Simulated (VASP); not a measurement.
Method: PBE GGA, VASP's PBE PAW potentials (set 64) (plane waves; VASP 6.6.1).

A VASP calculation is set up with these files.

POSCAR:
```
TiS2
1
    1.7391000000    -3.0122100000     0.0000000000
    1.7391000000     3.0122100000     0.0000000000
    0.0000000000     0.0000000000     5.8140000000
Ti S
1 2
Direct
  0.0000000000   0.0000000000   0.0000000000
  0.3333330000   0.6666670000   0.2500000000
  0.6666670000   0.3333330000   0.7500000000
```

INCAR:
```
! general
SYSTEM  = TiS2
PREC    = Accurate
ENCUT   = 400   ! plane-wave cut-off (eV)
LREAL   = .FALSE.   ! projection in real space or not
LASPH   = .TRUE.

! electronic loop
EDIFF   = 1E-6   ! SCF stop (eV)
NELM    = 100
ALGO    = Normal
LMAXMIX = 4   ! l cut-off of mixed one-centre charges

! smearing
ISMEAR  = -4

! functional
GGA     = PE   ! PBE

! ions
ISIF    = 2   ! forces and stress, cell fixed

! output
LWAVE   = .FALSE.
LCHARG  = .FALSE.
```

File KPOINTS:
```
Automatic mesh
0
Gamma
9 9 5
0 0 0
```

POTCAR, in this order: Ti_sv S (PBE.64 set). Program: vasp_std.

The resulting files:

**OUTCAR**
```
 ion  position               nearest neighbor table
   1  0.000  0.000  0.000-   2 2.48   3 2.48   3 2.48   2 2.48   3 2.48   2 2.48
   2  0.333  0.667  0.250-   1 2.48   1 2.48   1 2.48
   3  0.667  0.333  0.750-   1 2.48   1 2.48   1 2.48
  LATTYP: Found a hexagonal cell.
 ALAT       =     3.4782003815
 C/A-ratio  =     1.6715540688
 Subroutine PRICEL returns:
 Original cell was already a primitive cell.
 Subroutine GETGRP returns: Found 12 space group operations
The static configuration has the point symmetry D_3d.
The dynamic configuration has the point symmetry D_3d.
 Subroutine INISYM returns: Found 12 space group operations
 Subroutine IBZKPT returns following result:
 Found     50 irreducible k-points:

 Following reciprocal coordinates:
            Coordinates               Weight
  0.000000  0.000000  0.000000      1.000000
  0.111111  0.000000  0.000000      6.000000
  0.222222  0.000000  0.000000      6.000000
  0.333333 -0.000000  0.000000      6.000000
  0.444444  0.000000  0.000000      6.000000
  0.111111  0.111111  0.000000      6.000000
  0.222222  0.111111  0.000000     12.000000
  0.333333  0.111111  0.000000     12.000000
  0.444444  0.111111  0.000000      6.000000
  0.222222  0.222222  0.000000      6.000000
  0.333333  0.222222  0.000000     12.000000
  0.333333  0.333333  0.000000      2.000000
  0.000000  0.000000  0.200000      2.000000
  0.111111  0.000000  0.200000      6.000000
  0.000000  0.111111  0.200000      6.000000
  0.222222  0.000000  0.200000      6.000000
  0.000000  0.222222  0.200000      6.000000
  0.333333 -0.000000  0.200000      6.000000
 -0.000000  0.333333  0.200000      6.000000
  0.444444  0.000000  0.200000      6.000000
  0.000000  0.444444  0.200000      6.000000
  0.111111  0.111111  0.200000     12.000000
...
```

File OSZICAR:
```
       N       E                     dE             d eps       ncg     rms          rms(c)
DAV:   1     0.183119919333E+03    0.18312E+03   -0.10406E+04  1600   0.124E+03
DAV:   2    -0.546485827815E+01   -0.18858E+03   -0.18708E+03  1784   0.341E+02
DAV:   3    -0.236161542575E+02   -0.18151E+02   -0.18127E+02  2528   0.100E+02
DAV:   4    -0.240339913244E+02   -0.41784E+00   -0.41767E+00  2112   0.157E+01
DAV:   5    -0.240513041560E+02   -0.17313E-01   -0.17312E-01  2544   0.269E+00    0.140E+01
DAV:   6    -0.212732877824E+02    0.27780E+01   -0.49126E+01  2312   0.527E+01    0.127E+01
DAV:   7    -0.202897059295E+02    0.98358E+00   -0.30779E+01  2296   0.368E+01    0.593E+00
DAV:   8    -0.199341166258E+02    0.35559E+00   -0.53274E+00  2064   0.174E+01    0.300E+00
DAV:   9    -0.198814929671E+02    0.52624E-01   -0.31688E-01  2008   0.456E+00    0.105E+00
DAV:  10    -0.198734394430E+02    0.80535E-02   -0.12498E-01  2208   0.256E+00    0.456E-01
DAV:  11    -0.198758765470E+02   -0.24371E-02   -0.44456E-02  2232   0.146E+00    0.388E-01
DAV:  12    -0.198733216749E+02    0.25549E-02   -0.14222E-02  2232   0.819E-01    0.752E-02
DAV:  13    -0.198733158281E+02    0.58468E-05   -0.27560E-04  1872   0.118E-01    0.322E-02
DAV:  14    -0.198733026840E+02    0.13144E-04   -0.12400E-04  2536   0.655E-02    0.124E-02
DAV:  15    -0.198733040365E+02   -0.13525E-05   -0.39139E-06  1632   0.173E-02    0.772E-03
DAV:  16    -0.198733043767E+02   -0.34028E-06   -0.92346E-07  1208   0.582E-03
   1 F= -.19873304E+02 E0= -.19873304E+02  d E =0.000000E+00
```

### OUTCAR
```
------------------------ aborting loop because EDIFF is reached ----------------------------------------
  FORCE on cell =-STRESS in cart. coord.  units (eV):
  Direction    XX          YY          ZZ          XY          YZ          ZX
  --------------------------------------------------------------------------------------
  Total       -1.9250438     -1.9250443     -1.6422945      0.0000000      0.0000000     -0.0000000
  in kB      -50.6333159    -50.6333307    -43.1963257      0.0000000      0.0000000     -0.0000000
  external PRESSURE =     -48.1543241 kB  Pullay stress =       0.0000000 kB
  volume of cell :       60.91
      direct lattice vectors                 reciprocal lattice vectors
     1.739100000 -3.012210000  0.000000000     0.287505031 -0.165991083  0.000000000
     1.739100000  3.012210000  0.000000000     0.287505031  0.165991083  0.000000000
     0.000000000  0.000000000  5.814000000     0.000000000  0.000000000  0.171998624
  FREE ENERGIE OF THE ION-ELECTRON SYSTEM (eV)
  ---------------------------------------------------
  free  energy   TOTEN  =       -19.8733043767 eV

  energy  without entropy=      -19.8733043767  energy(sigma->0) =      -19.87330438
```
(Selected blocks of OUTCAR.)

The compound is TiS2 in the 1T layered structure. The cell was not relaxed at this level. The run is one of a series of settings (ISMEAR = -4, SIGMA removed against the base run), some of them coarse on purpose.
